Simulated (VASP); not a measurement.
Input for VASP

**INCAR**
```
SYSTEM = Hf
PREC = Accurate
ENCUT = 400
EDIFF = 1E-6
NELM = 100
ALGO = Normal
LREAL = .FALSE.
LASPH = .TRUE.
ISMEAR = 1
SIGMA = 0.1
GGA = PE
LMAXMIX = 6
LWAVE = .FALSE.
LCHARG = .FALSE.
ISIF = 2
```

File POSCAR:
```
Hf
1
    3.0743529300    -5.3249346081     0.0000000000
    3.0743529300     5.3249346081     0.0000000000
    0.0000000000     0.0000000000     9.7338447000
Hf
2
Direct
  0.3333330000   0.6666670000   0.2500000000
  0.6666670000   0.3333330000   0.7500000000
```

KPOINTS:
```
Automatic mesh
0
Gamma
3 3 2
0 0 0
```

POTCAR, in this order: Hf_pv (PBE.64 set). Program: vasp_std.

The run wrote:

**standard output**
```
...
 POSCAR, INCAR and KPOINTS ok, starting setup
 WAVECAR not read
 entering main loop
       N       E                     dE             d eps       ncg     rms          rms(c)
DAV:   1     0.240348275749E+02    0.24035E+02   -0.85714E+03   256   0.810E+02
DAV:   2    -0.515504859229E+01   -0.29190E+02   -0.28829E+02   204   0.131E+02
DAV:   3    -0.705776350875E+01   -0.19027E+01   -0.18741E+01   228   0.226E+01
DAV:   4    -0.732873823082E+01   -0.27097E+00   -0.26575E+00   294   0.609E+00
DAV:   5    -0.737233289946E+01   -0.43595E-01   -0.42635E-01   300   0.122E+00    0.121E+01
DAV:   6    -0.604710139882E+01    0.13252E+01   -0.12275E+01   216   0.863E+00    0.168E+00
DAV:   7    -0.605233756540E+01   -0.52362E-02   -0.19903E-01   282   0.195E+00    0.130E+00
DAV:   8    -0.605334585884E+01   -0.10083E-02   -0.61097E-02   250   0.618E-01    0.801E-01
DAV:   9    -0.605415432533E+01   -0.80847E-03   -0.33994E-02   234   0.562E-01    0.289E-01
DAV:  10    -0.605563764012E+01   -0.14833E-02   -0.16712E-02   312   0.254E-01    0.109E-01
DAV:  11    -0.605679080188E+01   -0.11532E-02   -0.10530E-02   250   0.184E-01    0.811E-02
DAV:  12    -0.605750107116E+01   -0.71027E-03   -0.62168E-03   240   0.144E-01    0.642E-02
DAV:  13    -0.605794217165E+01   -0.44110E-03   -0.42328E-03   234   0.163E-01    0.335E-02
DAV:  14    -0.605816756638E+01   -0.22539E-03   -0.25644E-03   240   0.110E-01    0.221E-02
DAV:  15    -0.605837080353E+01   -0.20324E-03   -0.20276E-03   240   0.780E-02    0.109E-02
DAV:  16    -0.605847820768E+01   -0.10740E-03   -0.11859E-03   240   0.673E-02    0.442E-03
DAV:  17    -0.605853657879E+01   -0.58371E-04   -0.51858E-04   240   0.500E-02    0.135E-02
DAV:  18    -0.605855779982E+01   -0.21221E-04   -0.24425E-04   240   0.452E-02    0.418E-03
DAV:  19    -0.605855226441E+01    0.55354E-05    0.33398E-05   240   0.314E-02    0.417E-03
DAV:  20    -0.605856322801E+01   -0.10964E-04   -0.93637E-05   180   0.218E-02    0.284E-03
DAV:  21    -0.605857009147E+01   -0.68635E-05   -0.10032E-04   240   0.249E-02    0.145E-02
DAV:  22    -0.605857170896E+01   -0.16175E-05   -0.37897E-05   212   0.164E-02    0.163E-02
DAV:  23    -0.605857773080E+01   -0.60218E-05   -0.43900E-05   192   0.101E-02    0.152E-02
DAV:  24    -0.605858183224E+01   -0.41014E-05   -0.13516E-05   240   0.158E-02    0.105E-02
DAV:  25    -0.605858631297E+01   -0.44807E-05   -0.27495E-05   194   0.116E-02    0.837E-03
DAV:  26    -0.605858955319E+01   -0.32402E-05   -0.20489E-05   192   0.876E-03    0.900E-03
DAV:  27    -0.605859267882E+01   -0.31256E-05   -0.23196E-05   186   0.102E-02    0.862E-03
DAV:  28    -0.605859458443E+01   -0.19056E-05   -0.16725E-05   192   0.103E-02    0.876E-03
DAV:  29    -0.605859644022E+01   -0.18558E-05   -0.15464E-05   186   0.642E-03    0.858E-03
DAV:  30    -0.605859768376E+01   -0.12435E-05   -0.12224E-05   192   0.385E-03    0.877E-03
DAV:  31    -0.605859902714E+01   -0.13434E-05   -0.13113E-05   186   0.321E-03    0.859E-03
DAV:  32    -0.605859969503E+01   -0.66789E-06   -0.11146E-05   192   0.401E-03    0.803E-03
DAV:  33    -0.605860055874E+01   -0.86371E-06   -0.99798E-06   186   0.209E-03

 -----------------------------------------------------------------------------
|                                                                             |
|           W    W    AA    RRRRR   N    N  II  N    N   GGGG   !!!           |
|           W    W   A  A   R    R  NN   N  II  NN   N  G    G  !!!           |
|           W    W  A    A  R    R  N N  N  II  N N  N  G       !!!           |
|           W WW W  AAAAAA  RRRRR   N  N N  II  N  N N  G  GGG   !            |
|           WW  WW  A    A  R   R   N   NN  II  N   NN  G    G                |
|           W    W  A    A  R    R  N    N  II  N    N   GGGG   !!!           |
|                                                                             |
|     Your highest band is occupied at some k-points! Unless you are          |
|     performing a calculation for an insulator or semiconductor, without     |
|     unoccupied bands, you have included TOO FEW BANDS!! Please increase     |
|     the parameter NBANDS in file INCAR to ensure that the highest band      |
|     is unoccupied at all k-points. It is always recommended to include      |
|     a few unoccupied bands to accelerate the convergence of                 |
|     molecular-dynamics runs (even for insulators or semiconductors),        |
|     since the presence of unoccupied bands improves wavefunction            |
|     prediction and helps to suppress 'band-crossings'.                      |
|                                                                             |
 -----------------------------------------------------------------------------

   1 F= -.60586006E+01 E0= -.60396976E+01  d E =-.567089E-01
```

**OUTCAR**
```
------------------------ aborting loop because EDIFF is reached ----------------------------------------
  FORCE on cell =-STRESS in cart. coord.  units (eV):
  Direction    XX          YY          ZZ          XY          YZ          ZX
  --------------------------------------------------------------------------------------
  Total       -1.9022423     -1.9022417     -2.0547741      0.0000000      0.0000000      0.0000000
  in kB       -9.5629967     -9.5629936    -10.3298081      0.0000000      0.0000000      0.0000000
  external PRESSURE =      -9.8185995 kB  Pullay stress =       0.0000000 kB
  volume of cell :      318.70
      direct lattice vectors                 reciprocal lattice vectors
     3.074352930 -5.324934608  0.000000000     0.162635849 -0.093897867  0.000000000
     3.074352930  5.324934608  0.000000000     0.162635849  0.093897867  0.000000000
     0.000000000  0.000000000  9.733844700     0.000000000  0.000000000  0.102734329
 POSITION                                       TOTAL-FORCE (eV/Angst)
 -----------------------------------------------------------------------------------
      3.07435      1.77498      2.43346         0.000000      0.000000      0.000000
      3.07435     -1.77498      7.30038         0.000000     -0.000000      0.000000
 -----------------------------------------------------------------------------------
    total drift:                               -0.000144      0.000453     -0.000007
  FREE ENERGIE OF THE ION-ELECTRON SYSTEM (eV)
  ---------------------------------------------------
  free  energy   TOTEN  =        -6.0586005587 eV

  energy  without entropy=       -6.0018916485  energy(sigma->0) =       -6.03969759
```
(Selected blocks of OUTCAR.)

### Question
Read input and log: which fault does this run have?
(A) fractional coordinates stand under the word Cartesian
(B) the lattice was typed in bohr, and VASP reads ångström
(C) one atom is typed twice, on or next to the same site
(D) simple mixing (IMIX = 1) with AMIX above 1 overshoots

### Answer
B, the lattice was typed in bohr, and VASP reads ångström. The run ends without an error. Against the sound run, the energy per atom (σ→0) rises by 6.884 eV/atom; the pressure rises by 4.13 GPa; the volume grows by 570 %.

To mend it, correct POSCAR, correct KPOINTS.
### POSCAR
```
Hf
1
    1.6269000000    -2.8178730000     0.0000000000
    1.6269000000     2.8178730000     0.0000000000
    0.0000000000     0.0000000000     5.1510000000
Hf
2
Direct
  0.3333330000   0.6666670000   0.2500000000
  0.6666670000   0.3333330000   0.7500000000
```
### KPOINTS
```
Automatic mesh
0
Gamma
10 10 6
0 0 0
```
The mended run (PBE GGA, plane waves, VASP's PBE PAW potentials (set 64)) converges, and its OSZICAR ends with
```
   1 F= -.19807142E+02 E0= -.19806698E+02  d E =-.133316E-02
```

The compound is Hf in the hcp structure. The cell was not relaxed at this level. Only the faulty run, with its stretched cell, warned that the highest band is occupied; the mended run gives no such warning with the same number of bands.
